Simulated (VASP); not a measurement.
# VAs (I4_1/amd) in VASP: single point with PBE

Aim: the single point of VAs with PBE.

Everything below comes from runs of VASP 6.6.1. Logs are shortened: lines on timing, memory, paths and dates and some standing lists are left out, and cuts for length are marked.

## (1) The cell of the first run

Symmetry: I4_1/amd, No. 141, tetragonal system. The conventional cell has a = 3.346 Å, b = 3.346 Å, c = 11.443 Å, α = 90.00°, β = 90.00°, γ = 90.00°. Within 3.1 Å of V (site symmetry -4m2) lie 4 As at 2.37 Å. Within 3.1 Å of As (site symmetry -4m2) lie 4 V at 2.37 Å.

## (2) Single point, PBE

File INCAR:

```
SYSTEM = VAs
PREC     = Accurate       ! precision mode
ENCUT    = 500            ! plane-wave cutoff, eV
EDIFF    = 1E-6           ! SCF threshold, eV
ISMEAR   = -1             ! smearing method
SIGMA    = 0.1            ! smearing width, eV
LREAL    = .FALSE.        ! projectors in reciprocal space
LASPH    = .TRUE.         ! aspherical terms in the spheres
NELM     = 120            ! most SCF steps
ALGO     = Normal         ! electronic algorithm
ISIF     = 2              ! what is computed and relaxed
LWAVE    = .FALSE.        ! write WAVECAR
LCHARG   = .FALSE.        ! write CHGCAR
GGA      = PE             ! functional
NBANDS   = 26             ! bands
GGA_COMPAT= .FALSE.
```

File KPOINTS:

```
regular mesh
0
G
  10 10 10
  0 0 0
```

File POSCAR:

```
VAs
1.0
    0.0000000000      3.3455560000      0.0000000000
    3.3455560000      0.0000000000      0.0000000000
    1.6727780000      1.6727780000     -5.7216040000
V As
2 2
Direct
    0.0000000000      0.0000000000      0.0000000000
    0.7500000000      0.2500000000      0.5000000000
    0.5000000000      0.5000000000      0.0000000000
    0.2500000000      0.7500000000      0.5000000000
```

Potentials or basis: VASP PAW PBE potentials, release 64 (V_sv, As).

Launch:

```sh
cat potpaw_PBE.64/V_sv/POTCAR potpaw_PBE.64/As/POTCAR > POTCAR
mpirun -np 1 vasp_std > vasp.out
```

OUTCAR:

```text
SYSTEM = VAs
   PREC = Accurate
   ENCUT = 500
   EDIFF = 1E-6
   ISMEAR = -1
   LREAL = .FALSE.
   LASPH = .TRUE.
   NELM = 120
   ISIF = 2
   GGA = PE

 ion  position               nearest neighbor table
   1  0.000  0.000  0.000-   3 2.37   3 2.37   3 2.37   3 2.37
   2  0.750  0.250  0.500-   4 2.37   4 2.37   4 2.37   4 2.37
   3  0.500  0.500  0.000-   1 2.37   1 2.37   1 2.37   1 2.37
   4  0.250  0.750  0.500-   2 2.37   2 2.37   2 2.37   2 2.37

  LATTYP: Found a body centered tetragonal cell.
 ALAT       =     3.3455560000
 C/A-ratio  =     3.4204204025

  Lattice vectors:

 A1 = (  -1.6727780000,   1.6727780000,   5.7216040000)
 A2 = (   1.6727780000,  -1.6727780000,   5.7216040000)
 A3 = (   1.6727780000,   1.6727780000,  -5.7216040000)

Analysis of symmetry for initial positions (statically):
=====================================================================
 Subroutine PRICEL returns:
 Original cell was already a primitive cell.

 Routine SETGRP: Setting up the symmetry group for a
 body centered tetragonal supercell.

 Subroutine GETGRP returns: Found 16 space group operations
 (whereof  8 operations were pure point group operations)
 out of a pool of 16 trial point group operations.

The static configuration has the point symmetry D_2d.
 The point group associated with its full space group is D_4h.

Analysis of symmetry for dynamics (positions and initial velocities):
=====================================================================
 Subroutine PRICEL returns:
 Original cell was already a primitive cell.

 Routine SETGRP: Setting up the symmetry group for a
 body centered tetragonal supercell.

 Subroutine GETGRP returns: Found 16 space group operations
 (whereof  8 operations were pure point group operations)
 out of a pool of 16 trial point group operations.

The dynamic configuration has the point symmetry D_2d.
 The point group associated with its full space group is D_4h.

 Subroutine INISYM returns: Found 16 space group operations
 (whereof  8 operations are pure point group operations),
 and found     1 'primitive' translations

----------------------------------------------------------------------------------------

                                     Primitive cell

  volume of cell :      64.0405

  direct lattice vectors                    reciprocal lattice vectors
     0.000000000  3.345556000  0.000000000     0.000000000  0.298903979  0.087388082
     3.345556000  0.000000000  0.000000000     0.298903979  0.000000000  0.087388082
     1.672778000  1.672778000 -5.721604000     0.000000000  0.000000000 -0.174776164

  length of vectors
     3.345556000  3.345556000  6.191375034     0.311416547  0.311416547  0.174776164

  position of ions in fractional coordinates (direct lattice)
     0.000000000  0.000000000  0.000000000
     0.750000000  0.250000000  0.500000000
     0.500000000  0.500000000  0.000000000
     0.250000000  0.750000000  0.500000000

  ion indices of the primitive-cell ions
   primitive index   ion index
                 1           1
                 2           2
                 3           3
                 4           4

----------------------------------------------------------------------------------------

 KPOINTS: regular mesh

Automatic generation of k-mesh.
 Grid dimensions read from file:
 generate k-points for:   10   10   10

 Generating k-lattice:

  Cartesian coordinates                     Fractional coordinates (reciprocal lattice)
     0.000000000  0.029890398  0.008738808     0.100000000  0.000000000  0.000000000
     0.029890398  0.000000000  0.008738808     0.000000000  0.100000000  0.000000000
     0.000000000  0.000000000 -0.017477616     0.000000000  0.000000000  0.100000000

  Length of vectors
     0.031141655  0.031141655  0.017477616

  Shift w.r.t. Gamma in fractional coordinates (k-lattice)
     0.000000000  0.000000000  0.000000000

 Subroutine IBZKPT returns following result:
 ===========================================

 Found    102 irreducible k-points:

 Following reciprocal coordinates:
            Coordinates               Weight
  0.000000  0.000000  0.000000      1.000000
  0.100000  0.000000  0.000000      8.000000
  0.200000  0.000000  0.000000      8.000000
  0.300000  0.000000  0.000000      8.000000
  0.400000  0.000000  0.000000      8.000000
  0.500000  0.000000  0.000000      4.000000
[... 16 lines left out ...]
  0.300000  0.300000  0.000000      8.000000
  0.400000  0.300000  0.000000     16.000000
 [... further k-points ...]
   k-points           NKPTS =    102   k-points in BZ     NKDIM =    102   number of bands    NBANDS=     26
   number of dos      NEDOS =    301   number of ions     NIONS =      4
   total plane-waves  NPLWV =  27648
   dimension x,y,z NGX =    24 NGY =   24 NGZ =   48
   dimension x,y,z NGXF=    48 NGYF=   48 NGZF=   96
   ions per type =               2   2
   NGX,Y,Z   is equivalent  to a cutoff of  11.93, 11.93, 12.89 a.u.
   NGXF,Y,Z  is equivalent  to a cutoff of  23.85, 23.85, 25.78 a.u.
 SYSTEM =  VAs
   PREC   = accura    normal or accurate (medium, high low for compatibility)
   ISTART =      0    job   : 0-new  1-cont  2-samecut
   ICHARG =      2    charge: 1-file 2-atom 10-const
   ISPIN  =      1    spin polarized calculation?
   LNONCOLLINEAR =      F non collinear calculations
   LSORBIT =      F    spin-orbit coupling
   LASPH  =      T    aspherical Exc in radial PAW
   ENCUT  =  500.0 eV  36.75 Ry    6.06 a.u.   6.10  6.10 11.29*2*pi/ulx,y,z
   NELM   =    120;   NELMIN=  2; NELMDL= -5     # of ELM steps
   EDIFF  = 0.1E-05   stopping-criterion for ELM
   LREAL  =      F    real-space projection
   EDIFFG = 0.1E-04   stopping-criterion for IOM
   NSW    =      0    number of steps for IOM
   IBRION =     -1    ionic relax: 0-MD 1-quasi-New 2-CG
   NFREE  =      0    steps in history (QN), initial steepest desc. (CG)
   ISIF   =      2    stress and relaxation
   ISYM   =      2    0-nonsym 1-usesym 2-fastsym
   POTIM  = 0.5000    time-step for ionic-motion
   TEBEG  =    0.0;   TEEND  =   0.0 temperature during run
   PSTRESS=    0.0 pullay stress
   NELECT =      36.0000    total number of electrons
   NUPDOWN=      -1.0000    fix difference up-down
   EMIN   =  10.00;   EMAX   =-10.00  energy-range for DOS
   EFERMI =   0.00;   METHOD = LEGACY
   ISMEAR =    -1;   SIGMA  =   0.10  broadening in eV -4-tet -1-fermi 0-gaus
   EFERMI_NEDOS =   21; number of points for ismear=-14 and -15
   IALGO  =     38    algorithm
   IMIX   =      4    mixing-type and parameters
     AMIX     =   0.40;   BMIX     =  1.00
     AMIX_MAG =   1.60;   BMIX_MAG =  1.00
  volume/ion in A,a.u.               =      16.01       108.04
  Fermi-wavevector in a.u.,A,eV,Ry     =   1.351110  2.553229 24.837429  1.825500
  Thomas-Fermi vector in A             =   2.478559
   LORBIT       =      0    0 simple, 1 ext, 2 COOP (PROOUT), +10 PAW based schemes
   GGA     = PE    functional components
   LHFCALC =     F    Hartree Fock is set to
   AEXX    =    0.0000 exact exchange contribution
   IVDW    =     0    specifies the selected vdW correction
   LEPSILON=     F    determine dielectric tensor
   LRPA    =     F    only Hartree local field effects (RPA)
 non-spin polarized calculation
  energy-cutoff  :      500.00
  volume of cell :       64.04
 maximum number of plane-waves:      1648
   NGX = 13   NGY = 13   NGZ = 23

 number of electron      35.9999989 magnetization

 Free energy of the ion-electron system (eV)
  ---------------------------------------------------
  ext. energy  EPLUGINS =         0.00000000
  ---------------------------------------------------
  free energy    TOTEN  =       -26.97733466 eV

  energy without entropy =      -26.86797934  energy(sigma->0) =      -26.92265700

 E-fermi :   8.3916     XC(G=0): -11.6207

 val. band max:        8.3913054833   @ k =  -0.1000   0.5000   0.1000
 cond. band min:       8.3928512077   @ k =  -0.4000   0.1000   0.0000
 fundamental gap:      0.0015457244
 Fermi energy:         8.3915751857

 k-point     1 :       0.0000    0.0000    0.0000
  band No.  band energies     occupation
      1     -56.0717      2.00000
      2     -56.0638      2.00000
      3     -30.0770      2.00000
      4     -30.0770      2.00000
      5     -30.0717      2.00000
      6     -30.0717      2.00000
[... 18 lines left out ...]
     25      10.0653      0.00000
     26      10.2904      0.00000

 k-point     2 :       0.1000    0.0000    0.0000
  band No.  band energies     occupation
      1     -56.0711      2.00000
      2     -56.0635      2.00000
      3     -30.0836      2.00000
      4     -30.0786      2.00000
      5     -30.0757      2.00000
      6     -30.0698      2.00000
[... 18 lines left out ...]
     25      10.2721      0.00000
     26      10.5405      0.00000

 k-point     3 :       0.2000    0.0000    0.0000
  band No.  band energies     occupation
      1     -56.0697      2.00000
      2     -56.0629      2.00000
      3     -30.1012      2.00000
      4     -30.0963      2.00000
      5     -30.0724      2.00000
      6     -30.0651      2.00000
[... 18 lines left out ...]
     25      10.9645      0.00000
     26      11.2950      0.00000

 k-point     4 :       0.3000    0.0000    0.0000
  band No.  band energies     occupation
      1     -56.0678      2.00000
      2     -56.0622      2.00000
      3     -30.1235      2.00000
      4     -30.1177      2.00000
      5     -30.0682      2.00000
      6     -30.0594      2.00000
[... 18 lines left out ...]
     25      12.2526      0.00000
     26      12.8328      0.00000
[... 496 lines left out ...]
      1     -56.0678      2.00000
      2     -56.0615      2.00000
      3     -30.0967      2.00000
      4     -30.0942      2.00000
      5     -30.0925      2.00000
      6     -30.0917      2.00000
[... 18 lines left out ...]
     25      10.9429      0.00000
     26      10.9718      0.00000

 k-point    23 :       0.3000    0.3000    0.0000
  band No.  band energies     occupation
      1     -56.0630      2.00000
      2     -56.0603      2.00000
      3     -30.1167      2.00000
      4     -30.1154      2.00000
      5     -30.1080      2.00000
      6     -30.1079      2.00000
[... 18 lines left out ...]
     25      10.8405      0.00000
     26      11.1611      0.00000

 k-point    24 :       0.4000    0.3000    0.0000
  band No.  band energies     occupation
      1     -56.0613      2.00000
      2     -56.0595      2.00000
      3     -30.1336      2.00000
      4     -30.1269      2.00000
      5     -30.1123      2.00000
      6     -30.1051      2.00000
[... 18 lines left out ...]
     25      10.8331      0.00000
     26      11.4632      0.00000

 [... further k-points ...]

------------------------ aborting loop because EDIFF is reached ----------------------------------------

  FORCE on cell =-STRESS in cart. coord.  units (eV):
  Direction    XX          YY          ZZ          XY          YZ          ZX
  --------------------------------------------------------------------------------------
  -------------------------------------------------------------------------------------
  Total        6.2772379      6.2772379     -5.3591515      0.0000000      0.0000000     -0.0000000
  in kB      157.0452369    157.0452369   -134.0763614      0.0000000      0.0000000     -0.0000000
  external PRESSURE =      60.0047041 kB  Pullay stress =       0.0000000 kB

 VOLUME and BASIS-vectors are now :
 -----------------------------------------------------------------------------
  energy-cutoff  :      500.00
  volume of cell :       64.04
      direct lattice vectors                 reciprocal lattice vectors
     0.000000000  3.345556000  0.000000000     0.000000000  0.298903979  0.087388082
     3.345556000  0.000000000  0.000000000     0.298903979  0.000000000  0.087388082
     1.672778000  1.672778000 -5.721604000     0.000000000  0.000000000 -0.174776164

 POSITION                                       TOTAL-FORCE (eV/Angst)
 -----------------------------------------------------------------------------------
      0.00000      0.00000      0.00000        -0.000000      0.000000      0.000000
      1.67278      3.34556     -2.86080         0.000000     -0.000000      0.000000
      1.67278      1.67278      0.00000        -0.000000      0.000000      0.000000
      3.34556      1.67278     -2.86080         0.000000     -0.000000      0.000000
 -----------------------------------------------------------------------------------
    total drift:                                0.000000      0.000000      0.000000

  FREE ENERGIE OF THE ION-ELECTRON SYSTEM (eV)
  ---------------------------------------------------
  free  energy   TOTEN  =       -26.9773346584 eV

  energy  without entropy=      -26.8679793420  energy(sigma->0) =      -26.92265700
```

It took 96 s on 1 thread of Intel Xeon 8481C, shared host; peak memory 0.27 GiB.

What came out:

| Quantity | Value |
| --- | --- |
| Free energy | -26.9773 eV |
| Pressure | 6.0 GPa |
| Band gap on the k mesh | zero (bands 18 and 19 overlap by 0.69 eV) |

Stress tensor (GPa, compression positive):
```
 15.70   0.00   0.00
  0.00  15.70   0.00
  0.00   0.00 -13.41
```

Levels at points of the mesh, in eV from the Fermi level:
```tsv
k point	band 15	band 16	band 17	band 18	band 19	band 20	band 21	band 22
(0.00, 0.00, 0.00)	-0.69	-0.69	-0.56	-0.56	-0.50	-0.28	0.85	0.85
(0.50, 0.00, 0.00)	-3.29	-2.13	-0.46	0.12	0.73	0.73	0.77	1.54
(0.50, 0.50, 0.00)	-1.98	-1.98	-1.26	-1.26	0.90	0.90	0.90	0.90
(0.00, 0.00, 0.50)	-0.83	-0.83	-0.40	-0.40	-0.39	-0.39	0.85	0.85
```

Caveat: the stress differs along the axes, from -13 to 16 GPa.
